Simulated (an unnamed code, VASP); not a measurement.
# Mo2C in two plane-wave programs

Aim: how closely do two programs agree when they are given the same cell, functional and k mesh? The cell is taken from a series of runs on this material, whose earlier steps may have relaxed, scaled, displaced or heated it; both programs get it as it stands.

Method: plane waves, with VASP 6.6.1 beside it; PBEsol, in the unnamed code.

## (1) Starting point

The cell holds 3 atoms: 1 C and 2 Mo. Its edges and angles: a = 2.960 Å, b = 3.027 Å, c = 28.600 Å, α = 90.0°, β = 90.0°, γ = 119.3°. Vacuum lies along c.

Structure file:

```xyz
3
Lattice="2.9599 0.0000 0.0000 -1.4799 2.6402 0.0000 0.0000 0.0000 28.6000" Properties=species:S:1:pos:R:3
C     0.0000    0.0000   10.0000
Mo    0.0000    1.7638   11.1314
Mo    1.4799    0.8764    8.8686
```

## (2) VASP: zone-centre phonons, PBEsol

Second derivatives magnify differences that forces hide, and they need a tight electronic threshold.

Lines of VASP's logs that name or quote its potential files are left out.

INCAR reads:

```
SYSTEM = Mo2C
PREC = Accurate
ENCUT = 600
EDIFF = 1E-08
NELM = 120
ISMEAR = 1
SIGMA = 0.2
LREAL = .FALSE.
ALGO = Normal
GGA = PS
NBANDS = 22
LASPH = .TRUE.
LORBIT = 11
LWAVE = .FALSE.
LCHARG = .FALSE.
ISIF = 2
IBRION = 8
GGA_COMPAT = .FALSE.
NELMDL = -8
KPAR = 2
```

POSCAR reads:

```
Mo2C
1.0
    2.9598989270      0.0000000000      0.0000000000
   -1.4799494635      2.6402480933      0.0000000000
    0.0000000000      0.0000000000     28.6000000000
C Mo
1 2
Direct
    0.0000000000      0.0000000000      0.3496503497
    0.3340270786      0.6680541572      0.3892112634
    0.6659729214      0.3319458428      0.3100894359
```

KPOINTS reads:

```
Automatic mesh
0
Gamma
18 18 1
0 0 0
```

The projector-augmented-wave data sets are C and Mo_sv (PBE family, release 64).

Command:

```sh
mpirun -np 2 vasp_std
```

Numbers of over 12 decimals in the logs are rounded to 6 here.

Output:

```text
[banner, memory and clock lines left out]
running    2 mpi-ranks, on    1 nodes
 distrk:  each k-point on    1 cores,    2 groups
 distr:  one band on    1 cores,    1 groups

 POSCAR found type information on POSCAR C Mo
 POSCAR found :  2 types and       3 ions
|                                                                             |
|               ----> ADVICE to this user running VASP <----                  |
|                                                                             |
|     You enforced a specific xc type in the INCAR file but a different       |
|     [... a line on the potential file left out ...]
|     I HOPE YOU KNOW WHAT YOU ARE DOING!                                     |
|                                                                             |

 LDA part: xc-table for (Slater+PW92), standard interpolation
 POSCAR, INCAR and KPOINTS ok, starting setup
 FFT: planning ... GRIDC
 FFT: planning ... GRID_SOFT
 FFT: planning ... GRID
 WAVECAR not read
 entering main loop
       N       E                     dE             d eps       ncg     rms          rms(c)
DAV:   1     0.288704254176E+03    0.28870E+03   -0.19031E+04  5356   0.130E+03
DAV:   2    -0.190216223908E+02   -0.30773E+03   -0.29778E+03  5338   0.333E+02
DAV:   3    -0.353853719850E+02   -0.16364E+02   -0.15612E+02  4956   0.694E+01
DAV:   4    -0.359373030719E+02   -0.55193E+00   -0.54082E+00  5160   0.116E+01
DAV:   5    -0.359527046869E+02   -0.15402E-01   -0.15379E-01  5006   0.171E+00
DAV:   6    -0.359533549818E+02   -0.65029E-03   -0.65018E-03  5458   0.294E-01
DAV:   7    -0.359533644362E+02   -0.94544E-05   -0.94542E-05  5100   0.321E-02
DAV:   8    -0.359533645836E+02   -0.14743E-06   -0.14702E-06  5462   0.424E-03    0.373E+01
DAV:   9    -0.308455474301E+02    0.51078E+01   -0.27618E+01  4382   0.340E+01    0.690E+00
DAV:  10    -0.306749403258E+02    0.17061E+00   -0.11755E+00  4676   0.814E+00    0.469E+00
DAV:  11    -0.306294120860E+02    0.45528E-01   -0.19084E-01  4928   0.242E+00    0.468E-01
DAV:  12    -0.306254347558E+02    0.39773E-02   -0.18069E-02  4826   0.702E-01    0.208E-01
DAV:  13    -0.306252362677E+02    0.19849E-03   -0.19528E-03  4992   0.340E-01    0.881E-02
DAV:  14    -0.306255268276E+02   -0.29056E-03   -0.18855E-04  5314   0.636E-02    0.447E-02
[...]
DAV:  21    -0.306269509480E+02   -0.58712E-05   -0.76344E-08  4516   0.846E-04    0.631E-04
DAV:  22    -0.306269692552E+02   -0.18307E-04   -0.90887E-07  3942   0.162E-03    0.386E-04
DAV:  23    -0.306269752904E+02   -0.60352E-05   -0.23210E-07  4016   0.102E-03    0.344E-04
DAV:  24    -0.306269773097E+02   -0.20193E-05   -0.57279E-08  3976   0.611E-04    0.625E-05
DAV:  25    -0.306269778636E+02   -0.55398E-06   -0.11640E-08  3452   0.223E-04    0.252E-05
DAV:  26    -0.306269779956E+02   -0.13194E-06   -0.21547E-09  3198   0.111E-04    0.162E-05
DAV:  27    -0.306269780275E+02   -0.31895E-07   -0.35122E-10  3054   0.706E-05    0.760E-06
DAV:  28    -0.306269780295E+02   -0.20036E-08    0.33106E-10  3010   0.394E-05
   1 F= -.30626978E+02 E0= -.30626182E+02  d E =-.238736E-02
 Linear response reoptimize wavefunctions to high precision
DAV:   1    -0.306269780288E+02    0.68212E-09    0.39338E-10  3028   0.258E-05
DAV:   2    -0.306269780288E+02    0.43656E-10    0.44525E-10  3016   0.879E-06
 Linear response DOF=           6
 Linear response progress:
  Degree of freedom:   1/  6
       N       E                     dE             d eps       ncg     rms          rms(c)
RMM:   1    -0.127023546736E+00   -0.12702E+00    0.17019E-02  8679   0.188E+00
RMM:   2    -0.116401006313E+00    0.10623E-01   -0.12933E-02  6200   0.469E-01    0.311E-01
RMM:   3    -0.116780370713E+00   -0.37936E-03   -0.17795E-03  6222   0.191E-01    0.167E-01
RMM:   4    -0.117685898287E+00   -0.90553E-03   -0.81225E-04  6349   0.137E-01    0.196E-02
RMM:   5    -0.117560633919E+00    0.12526E-03   -0.48374E-05  6605   0.379E-02    0.460E-03
RMM:   6    -0.117556300897E+00    0.43330E-05   -0.53371E-06  7428   0.931E-03    0.186E-03
RMM:   7    -0.117551403505E+00    0.48974E-05   -0.34726E-07  6436   0.239E-03    0.370E-04
RMM:   8    -0.117555938453E+00   -0.45349E-05   -0.54321E-08  7270   0.917E-04    0.155E-04
RMM:   9    -0.117556500421E+00   -0.56197E-06   -0.15885E-08  7254   0.290E-04    0.249E-05
[...]
RMM:   1    -0.127239417594E+00   -0.12724E+00    0.13757E-02  8624   0.186E+00
RMM:   2    -0.116124942112E+00    0.11114E-01   -0.13166E-02  6193   0.475E-01    0.305E-01
RMM:   3    -0.116509137216E+00   -0.38420E-03   -0.17500E-03  6159   0.191E-01    0.168E-01
RMM:   4    -0.118055191706E+00   -0.15461E-02   -0.15136E-03  6180   0.183E-01    0.163E-01
RMM:   5    -0.117359978591E+00    0.69521E-03   -0.44408E-04  5960   0.111E-01    0.182E-02
RMM:   6    -0.117237747835E+00    0.12223E-03   -0.38013E-05  6554   0.318E-02    0.577E-03
RMM:   7    -0.117239416972E+00   -0.16691E-05   -0.44657E-06  7429   0.820E-03    0.343E-03
RMM:   8    -0.117239580074E+00   -0.16310E-06   -0.20519E-07  6003   0.341E-03    0.782E-04
RMM:   9    -0.117238925101E+00    0.65497E-06    0.19359E-08  6622   0.111E-03    0.181E-04
RMM:  10    -0.117239296169E+00   -0.37107E-06    0.18431E-08  7653   0.341E-04    0.825E-05
[...]
RMM:  14    -0.141543146054E+00    0.44399E-08   -0.76046E-09  6592   0.406E-05    0.902E-06
 first order change of Fermi-energy   0.65766E-03
 force on displaced ion       1 direction 3 :   0.000   1.395 -17.491
 Linear response progress:
  Degree of freedom:   4/  6
       N       E                     dE             d eps       ncg     rms          rms(c)
RMM:   1    -0.757816809754E+00   -0.75782E+00    0.37707E+00  7403   0.208E+01
RMM:   2    -0.551297192827E+00    0.20652E+00   -0.30665E-01 10443   0.393E+00    0.223E-01
RMM:   3    -0.550143184285E+00    0.11540E-02   -0.11443E-02 14449   0.620E-01    0.131E-01
RMM:   4    -0.548695664517E+00    0.14475E-02   -0.18786E-03 15513   0.230E-01    0.393E-02
RMM:   5    -0.548605328155E+00    0.90336E-04   -0.30232E-04 16590   0.766E-02    0.130E-02
RMM:   6    -0.548659711540E+00   -0.54383E-04   -0.32990E-04 15097   0.324E-02    0.121E-02
RMM:   7    -0.548730792859E+00   -0.71081E-04   -0.32306E-04 14360   0.193E-02    0.289E-03
RMM:   8    -0.548817320092E+00   -0.86527E-04   -0.21115E-04 14204   0.118E-02    0.116E-03
RMM:   9    -0.548814213828E+00    0.31063E-05   -0.11916E-04 15353   0.517E-03    0.300E-04
RMM:  10    -0.548813681502E+00    0.53233E-06   -0.79464E-05 16760   0.275E-03    0.117E-04
RMM:  11    -0.548812634181E+00    0.10473E-05   -0.51911E-05 15197   0.163E-03    0.924E-05
RMM:  12    -0.548813767984E+00   -0.11338E-05   -0.33299E-05 15311   0.108E-03    0.552E-05
RMM:  13    -0.548815144747E+00   -0.13768E-05   -0.21680E-05 15512   0.729E-04    0.250E-05
RMM:  14    -0.548815908707E+00   -0.76396E-06   -0.13681E-05 15836   0.478E-04    0.938E-06
[...]
RMM:  24    -0.548816228102E+00    0.22420E-07   -0.26305E-07 15818   0.391E-05    0.207E-05
RMM:  25    -0.548816298912E+00   -0.70810E-07   -0.18939E-07 16638   0.392E-05    0.168E-05
RMM:  26    -0.548816401386E+00   -0.10247E-06   -0.10718E-07 19230   0.403E-05    0.109E-05
RMM:  27    -0.548816477710E+00   -0.76324E-07   -0.61495E-08 18505   0.371E-05    0.654E-06
RMM:  28    -0.548816531956E+00   -0.54246E-07   -0.24106E-08 17544   0.348E-05    0.318E-06
RMM:  29    -0.548816554041E+00   -0.22085E-07   -0.24716E-09 16316   0.322E-05    0.158E-06
RMM:  30    -0.548816566337E+00   -0.12296E-07    0.32152E-09 15003   0.310E-05    0.536E-07
RMM:  31    -0.548816571690E+00   -0.53531E-08    0.20966E-09 12181   0.301E-05    0.118E-07
 first order change of Fermi-energy  -0.16238E-02
 force on displaced ion       2 direction 1 : -10.183   0.020   0.000
 Linear response progress:
  Degree of freedom:   5/  6
       N       E                     dE             d eps       ncg     rms          rms(c)
RMM:   1    -0.762871424587E+00   -0.76287E+00    0.37352E+00  4095   0.208E+01
RMM:   2    -0.555346868536E+00    0.20752E+00   -0.30761E-01  5817   0.399E+00    0.218E-01
RMM:   3    -0.554391786889E+00    0.95508E-03   -0.11077E-02  8049   0.617E-01    0.129E-01
RMM:   4    -0.553118753882E+00    0.12730E-02   -0.16337E-03  8629   0.220E-01    0.469E-02
RMM:   5    -0.553177140525E+00   -0.58387E-04   -0.50312E-04  7858   0.100E-01    0.776E-02
RMM:   6    -0.553023139172E+00    0.15400E-03   -0.16104E-04  7349   0.623E-02    0.753E-03
RMM:   7    -0.553110880787E+00   -0.87742E-04   -0.29582E-05  8581   0.227E-02    0.295E-03
RMM:   8    -0.553144877569E+00   -0.33997E-04   -0.14396E-06  8354   0.751E-03    0.214E-03
RMM:   9    -0.553196309350E+00   -0.51432E-04   -0.81719E-06  7489   0.515E-03    0.574E-04
RMM:  10    -0.553190426335E+00    0.58830E-05   -0.41090E-06  8184   0.224E-03    0.197E-04
RMM:  11    -0.553188685618E+00    0.17407E-05   -0.28457E-06  8978   0.119E-03    0.746E-05
RMM:  12    -0.553189423131E+00   -0.73751E-06   -0.17307E-06  8550   0.683E-04    0.418E-05
RMM:  13    -0.553189785515E+00   -0.36238E-06   -0.13062E-06  8566   0.428E-04    0.230E-05
RMM:  14    -0.553190260743E+00   -0.47523E-06   -0.87917E-07  8659   0.282E-04    0.124E-05
RMM:  15    -0.553190732664E+00   -0.47192E-06   -0.49820E-07  8298   0.195E-04    0.382E-06
RMM:  16    -0.553190733828E+00   -0.11633E-08   -0.35868E-07  9550   0.125E-04    0.287E-06
RMM:  17    -0.553190893205E+00   -0.15938E-06   -0.27799E-07  8045   0.966E-05    0.261E-06
RMM:  18    -0.553190852034E+00    0.41170E-07   -0.17304E-07  8497   0.677E-05    0.835E-07
RMM:  19    -0.553190895290E+00   -0.43256E-07   -0.13722E-07  8421   0.547E-05    0.654E-07
RMM:  20    -0.553190893070E+00    0.22200E-08   -0.96833E-08  7953   0.439E-05    0.263E-07
 first order change of Fermi-energy   0.36586E-01
 force on displaced ion       2 direction 2 :  -0.000  -8.294   0.175
 Linear response progress:
  Degree of freedom:   6/  6
       N       E                     dE             d eps       ncg     rms          rms(c)
RMM:   1    -0.997374786979E+00   -0.99737E+00    0.38653E+00  4145   0.210E+01
RMM:   2    -0.786341036200E+00    0.21103E+00   -0.32895E-01  5765   0.409E+00    0.570E-01
RMM:   3    -0.786779665090E+00   -0.43863E-03   -0.72009E-03  7488   0.586E-01    0.345E-01
RMM:   4    -0.793413879689E+00   -0.66342E-02   -0.10930E-02  7597   0.488E-01    0.572E-01
RMM:   5    -0.785323200092E+00    0.80907E-02   -0.35675E-03  6256   0.294E-01    0.513E-02
RMM:   6    -0.785373131817E+00   -0.49932E-04   -0.38834E-04  7587   0.872E-02    0.193E-02
RMM:   7    -0.785426001670E+00   -0.52870E-04   -0.58119E-05  8200   0.299E-02    0.647E-03
RMM:   8    -0.785471363915E+00   -0.45362E-04   -0.88569E-06  8170   0.124E-02    0.247E-03
RMM:   9    -0.785490897232E+00   -0.19533E-04   -0.22132E-06  8494   0.610E-03    0.800E-04
RMM:  10    -0.785488222190E+00    0.26750E-05   -0.27404E-07  8577   0.255E-03    0.468E-04
RMM:  11    -0.785487024988E+00    0.11972E-05   -0.87336E-07  7893   0.132E-03    0.141E-04
RMM:  12    -0.785488720678E+00   -0.16957E-05   -0.79785E-07  7887   0.855E-04    0.140E-04
RMM:  13    -0.785488526840E+00    0.19384E-06   -0.68351E-07  7847   0.515E-04    0.507E-05
RMM:  14    -0.785489485475E+00   -0.95864E-06   -0.31955E-07  8294   0.376E-04    0.412E-05
RMM:  15    -0.785490176229E+00   -0.69075E-06   -0.27714E-07  8403   0.253E-04    0.203E-05
RMM:  16    -0.785490120672E+00    0.55557E-07   -0.96786E-08  8283   0.151E-04    0.920E-06
RMM:  17    -0.785490118847E+00    0.18256E-08   -0.90731E-08  8362   0.109E-04    0.746E-06
 first order change of Fermi-energy  -0.70215E+00
 force on displaced ion       2 direction 3 :   0.000   0.195 -15.123
 Linear response finished
```

Parts of OUTCAR (step 2):

```text
ion  position               nearest neighbor table
   1  0.000  0.000  0.350-   2 2.06   2 2.06   3 2.06   3 2.06   2 2.10   3 2.10
   2  0.334  0.668  0.389-   1 2.06   1 2.06   1 2.10   3 2.85   3 2.85   3 2.86
   3  0.666  0.332  0.310-   1 2.06   1 2.06   1 2.10   2 2.85   2 2.85   2 2.86

  LATTYP: Found a base centered orthorhombic cell.
 ALAT       =     2.9598989270
 B/A-ratio  =     1.7840123318
 C/A-ratio  =     9.6624921004

 Subroutine GETGRP returns: Found  4 space group operations
 (whereof  2 operations were pure point group operations)

The static configuration has the point symmetry C_1h.
 The point group associated with its full space group is C_2h.

 Found     91 irreducible k-points:

   k-points           NKPTS =     91   k-points in BZ     NKDIM =     91   number of bands    NBANDS=     22

   dimension x,y,z NGX =    24 NGY =   24 NGZ =  240
   dimension x,y,z NGXF=    48 NGYF=   48 NGZF=  480

   ENCUT  =  600.0 eV  44.10 Ry    6.64 a.u.   5.91  6.05 57.12*2*pi/ulx,y,z

   NELECT =      32.0000    total number of electrons

 k-points in reciprocal lattice and weights: Automatic mesh
   0.00000000  0.00000000  0.00000000       0.003
   0.05555556 -0.00000000  0.00000000       0.012
   0.11111111 -0.00000000  0.00000000       0.012
   0.16666667  0.00000000  0.00000000       0.012
   0.22222222 -0.00000000  0.00000000       0.012
   0.27777778  0.00000000  0.00000000       0.012
   0.33333333  0.00000000  0.00000000       0.012
   0.38888889  0.00000000  0.00000000       0.012
   0.44444444 -0.00000000  0.00000000       0.012
[...]
0.11111111  0.44444444  0.00000000       0.006
   0.00000000  0.50000000  0.00000000       0.003

 average (electrostatic) potential at core
       1 -57.8047       2 -83.7790       3 -83.7790

  Total        0.3312060     -1.8034886      0.0392720      0.0000000      0.0031233      0.0000000
  in kB        2.3742209    -12.9281487      0.2815176      0.0000000      0.0223894      0.0000000
  external PRESSURE =      -3.4241367 kB  Pullay stress =       0.0000000 kB

  energy-cutoff  :      600.00
  volume of cell :      223.51
      direct lattice vectors                 reciprocal lattice vectors
     2.959898927  0.000000000  0.000000000     0.337849374  0.189376143  0.000000000
    -1.479949463  2.640248093  0.000000000     0.000000000  0.378752286  0.000000000
     0.000000000  0.000000000 28.600000000     0.000000000  0.000000000  0.034965035

 POSITION                                       TOTAL-FORCE (eV/Angst)
 -----------------------------------------------------------------------------------
      0.00000      0.00000     10.00000         0.000000      0.000000      0.000000
      0.00000      1.76383     11.13144         0.000000      0.001530      0.037517
      1.47995      0.87642      8.86856        -0.000000     -0.001530     -0.037517
 -----------------------------------------------------------------------------------
    total drift:                                0.000000     -0.000000     -0.000030

 Eigenvectors and eigenvalues of the dynamical matrix
 ----------------------------------------------------

   1 f  =   20.140780 THz   126.548251 2PiTHz  671.824096 cm-1    83.295535 meV
             X         Y         Z           dx          dy          dz
      0.000000  0.000000 10.000000     0.970075   -0.000000    0.000000
      0.000000  1.763829 11.131442    -0.171689    0.000000   -0.000000
      1.479949  0.876419  8.868558    -0.171689    0.000000   -0.000000

   2 f  =   19.880951 THz   124.915701 2PiTHz  663.157152 cm-1    82.220971 meV
             X         Y         Z           dx          dy          dz
      0.000000  0.000000 10.000000    -0.000000   -0.477272    0.844549
      0.000000  1.763829 11.131442     0.000000    0.084359   -0.149524
      1.479949  0.876419  8.868558    -0.000000    0.084359   -0.149524

   3 f  =   18.022304 THz   113.237475 2PiTHz  601.159351 cm-1    74.534227 meV
             X         Y         Z           dx          dy          dz
      0.000000  0.000000 10.000000    -0.000000   -0.844607   -0.477274
      0.000000  1.763829 11.131442     0.000000    0.149362    0.084354
      1.479949  0.876419  8.868558    -0.000000    0.149362    0.084354

   4 f  =    7.400934 THz    46.501443 2PiTHz  246.868601 cm-1    30.607792 meV
             X         Y         Z           dx          dy          dz
      0.000000  0.000000 10.000000     0.000000    0.000000   -0.000000
      0.000000  1.763829 11.131442    -0.000000    0.018274    0.706871
      1.479949  0.876419  8.868558     0.000000   -0.018274   -0.706871

   5 f  =    5.288068 THz    33.225912 2PiTHz  176.390965 cm-1    21.869683 meV
             X         Y         Z           dx          dy          dz
      0.000000  0.000000 10.000000    -0.000000    0.000000   -0.000000
      0.000000  1.763829 11.131442     0.707107    0.000000   -0.000000
      1.479949  0.876419  8.868558    -0.707107   -0.000000   -0.000000

   6 f  =    4.702763 THz    29.548330 2PiTHz  156.867283 cm-1    19.449056 meV
             X         Y         Z           dx          dy          dz
      0.000000  0.000000 10.000000     0.000000    0.000000    0.000000
      0.000000  1.763829 11.131442     0.000000   -0.706871    0.018274
      1.479949  0.876419  8.868558    -0.000000    0.706871   -0.018274

   7 f/i=    0.000067 THz     0.000423 2PiTHz    0.002244 cm-1     0.000278 meV
             X         Y         Z           dx          dy          dz
      0.000000  0.000000 10.000000    -0.000000    0.199322   -0.138491
      0.000000  1.763829 11.131442    -0.000000    0.563339   -0.391401
      1.479949  0.876419  8.868558    -0.000000    0.563339   -0.391401

   8 f/i=    0.001929 THz     0.012119 2PiTHz    0.064336 cm-1     0.007977 meV
             X         Y         Z           dx          dy          dz
      0.000000  0.000000 10.000000     0.242805    0.000000   -0.000000
      0.000000  1.763829 11.131442     0.685947    0.000000   -0.000000
      1.479949  0.876419  8.868558     0.685947    0.000000   -0.000000

   9 f/i=    0.004476 THz     0.028124 2PiTHz    0.149303 cm-1     0.018511 meV
             X         Y         Z           dx          dy          dz
      0.000000  0.000000 10.000000     0.000000   -0.138281   -0.199414
      0.000000  1.763829 11.131442     0.000000   -0.391438   -0.563323
      1.479949  0.876419  8.868558     0.000000   -0.391438   -0.563323

 ELASTIC MODULI CONTR FROM IONIC RELAXATION (kBar)
 Direction    XX          YY          ZZ          XY          YZ          ZX
 --------------------------------------------------------------------------------
 XX        -308.0919   -321.1097   -348.8101     -0.0000     -3.8374     -0.0000
 YY        -321.1097   -349.7470   -362.6208     -0.0000     32.9646     -0.0000
 ZZ        -348.8101   -362.6208   -394.9669     -0.0000     -6.6200     -0.0000
 XY          -0.0000     -0.0000     -0.0000     -2.0482     -0.0000    -19.3132
 YZ          -3.8374     32.9646     -6.6200     -0.0000    -90.7183     -0.0000
 ZX          -0.0000     -0.0000     -0.0000    -19.3132     -0.0000   -182.1092
 --------------------------------------------------------------------------------
```

(Part 1 of 2 ends here.)

[Lines on the potential files, build, host, timing and source positions are cut from VASP's logs without a mark.]

[Logs are printed without paths, hosts, clocks, repeated set-up lines and the standing remarks that a program may print on its own settings, such as how far it seeks lower states.]

[Hosts, paths, dates, database ids (printed as entryN), source tags and the programs' standing remarks are cut or masked in the printed files.]

[VASP runs that did not converge can be left out without a line of their own.]
